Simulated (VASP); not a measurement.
These are optB88-vdW, VASP's PBE PAW potentials (set 64) (plane waves; VASP 6.6.1) values and carry that method's errors.

VASP ran on this input.

KPOINTS:
```
Automatic
0
G
16 16 9
0 0 0
```

**POSCAR**
```
Be
1
    1.1365098382    -1.9684926122    -0.0000000000
    1.1365098382     1.9684926122    -0.0000000000
    0.0000000000    -0.0000000000     3.5526652454
Be
2
Direct
  0.3333330000   0.6666670000   0.2500000000
  0.6666670000   0.3333330000   0.7500000000
```

### INCAR
```
AGGAC  =  0.0
ALGO  =  Normal
EDIFF  =  1E-6
EDIFFG  =  -0.01
ENCUT  =  520
GGA  =  BO
IBRION  =  2
ISIF  =  3
ISMEAR  =  1
LASPH  =  .TRUE.
LCHARG  =  .FALSE.
LREAL  =  .FALSE.
LUSE_VDW  =  .TRUE.
LWAVE  =  .FALSE.
NELM  =  100
NSW  =  60
PARAM1  =  0.1833333333
PARAM2  =  0.22
PREC  =  Accurate
SIGMA  =  0.1
SYSTEM  =  Be
```

POTCAR, in this order: Be (PBE.64 set). Program: vasp_std.

The resulting files:

**OUTCAR**
```
 ion  position               nearest neighbor table
   1  0.333  0.667  0.250-   2 2.21   2 2.21   2 2.21   2 2.21   2 2.21   2 2.21
   2  0.667  0.333  0.750-   1 2.21   1 2.21   1 2.21   1 2.21   1 2.21   1 2.21
  LATTYP: Found a hexagonal cell.
 ALAT       =     2.2730195284
 C/A-ratio  =     1.5629717215
 Subroutine PRICEL returns:
 Original cell was already a primitive cell.
 Subroutine GETGRP returns: Found 24 space group operations
The static configuration has the point symmetry D_3d.
 The point group associated with its full space group is D_6h.
The dynamic configuration has the point symmetry D_3d.
 Subroutine INISYM returns: Found 24 space group operations
 Subroutine IBZKPT returns following result:
 Found    150 irreducible k-points:

 Following reciprocal coordinates:
            Coordinates               Weight
  0.000000  0.000000  0.000000      1.000000
  0.062500  0.000000  0.000000      6.000000
  0.125000  0.000000  0.000000      6.000000
  0.187500  0.000000  0.000000      6.000000
  0.250000  0.000000  0.000000      6.000000
  0.312500  0.000000  0.000000      6.000000
  0.375000  0.000000  0.000000      6.000000
...
```

OSZICAR:
```
       N       E                     dE             d eps       ncg     rms          rms(c)
DAV:   1    -0.112903106655E+01   -0.11290E+01   -0.18346E+03  1824   0.549E+02
DAV:   2    -0.630781578644E+01   -0.51788E+01   -0.49868E+01  2790   0.636E+01
DAV:   3    -0.633726992568E+01   -0.29454E-01   -0.29452E-01  2268   0.472E+00
DAV:   4    -0.633729989950E+01   -0.29974E-04   -0.29974E-04  2760   0.146E-01
DAV:   5    -0.633729990756E+01   -0.80591E-08   -0.76494E-08  2298   0.149E-03    0.121E+00
DAV:   6    -0.630820738547E+01    0.29093E-01   -0.32363E-03  2202   0.729E-01    0.747E-01
DAV:   7    -0.629737330432E+01    0.10834E-01   -0.61579E-03  2238   0.103E+00    0.514E-02
DAV:   8    -0.629730085263E+01    0.72452E-04   -0.27730E-05  2568   0.789E-02    0.165E-02
DAV:   9    -0.629729635829E+01    0.44943E-05   -0.35174E-06  2118   0.301E-02    0.115E-03
DAV:  10    -0.629729542409E+01    0.93421E-06   -0.11034E-07  1422   0.514E-03
   1 F= -.62972954E+01 E0= -.62972371E+01  d E =-.629730E+01
```

**OUTCAR**
```
------------------------ aborting loop because EDIFF is reached ----------------------------------------
  FORCE on cell =-STRESS in cart. coord.  units (eV):
  Direction    XX          YY          ZZ          XY          YZ          ZX
  --------------------------------------------------------------------------------------
  Total        0.0018263      0.0018263      0.0079360      0.0000000      0.0000000      0.0000000
  in kB        0.1840712      0.1840711      0.7998697      0.0000000      0.0000000      0.0000000
  external PRESSURE =       0.3893373 kB  Pullay stress =       0.0000000 kB
  volume of cell :       15.90
      direct lattice vectors                 reciprocal lattice vectors
     1.136509838 -1.968492612  0.000000000     0.439943398 -0.254001461  0.000000000
     1.136509838  1.968492612  0.000000000     0.439943398  0.254001461  0.000000000
     0.000000000  0.000000000  3.552665245     0.000000000  0.000000000  0.281478814
 POSITION                                       TOTAL-FORCE (eV/Angst)
 -----------------------------------------------------------------------------------
      1.13651      0.65617      0.88817         0.000000     -0.000000      0.000000
      1.13651     -0.65617      2.66450        -0.000000      0.000000      0.000000
 -----------------------------------------------------------------------------------
    total drift:                                0.000000     -0.000003      0.000005
  FREE ENERGIE OF THE ION-ELECTRON SYSTEM (eV)
  ---------------------------------------------------
  free  energy   TOTEN  =        -6.2972954241 eV

  energy  without entropy=       -6.2971203920  energy(sigma->0) =       -6.29723708

 reached required accuracy - stopping structural energy minimisation
```
(Selected blocks of OUTCAR.)

OUTCAR:
```
 val. band max:        6.8970244880   @ k =   0.3125   0.1250   0.0000

 cond. band min:       6.9482945277   @ k =   0.2500   0.2500   0.1111


 Fermi energy:         6.9248337095

 k-point     1 :       0.0000    0.0000    0.0000
  band No.  band energies     occupation
      1      -4.3093      2.00000
      2       2.6201      2.00000
      3       8.2179     -0.00000
      4      22.5898      0.00000
      5      22.5898      0.00000
      6      25.5124      0.00000

 k-point     2 :       0.0625    0.0000    0.0000
  band No.  band energies     occupation
      1      -4.1980      2.00000
      2       2.7656      2.00000
      3       8.2484     -0.00000
      4      21.7142      0.00000
      5      21.9375      0.00000
      6      25.5190      0.00000

 k-point     3 :       0.1250    0.0000    0.0000
  band No.  band energies     occupation
      1      -3.8639      2.00000
      2       3.2015      2.00000
      3       8.3294     -0.00000
      4      19.6429      0.00000
      5      20.6832      0.00000
      6      25.4338      0.00000

 k-point     4 :       0.1875    0.0000    0.0000
  band No.  band energies     occupation
      1      -3.3067      2.00000
      2       3.9257      2.00000
      3       8.4129     -0.00000
      4      17.2069      0.00000
      5      19.4028      0.00000
      6      24.9378      0.00000

 k-point     5 :       0.2500    0.0000    0.0000
  band No.  band energies     occupation
      1      -2.5266      2.00000
      2       4.9339      2.00000
      3       8.3489     -0.00000
      4      14.9937      0.00000
      5      18.2730      0.00000
      6      22.7085      0.00000

 k-point     6 :       0.3125    0.0000    0.0000
  band No.  band energies     occupation
      1      -1.5271      2.00000
      2       6.2163      2.00000
      3       7.7916     -0.00000
      4      13.5486      0.00000
      5      17.3601      0.00000
      6      19.9918      0.00000
...
```

The compound is Be in the hcp structure. It was relaxed first. The start is the result of an earlier pass.
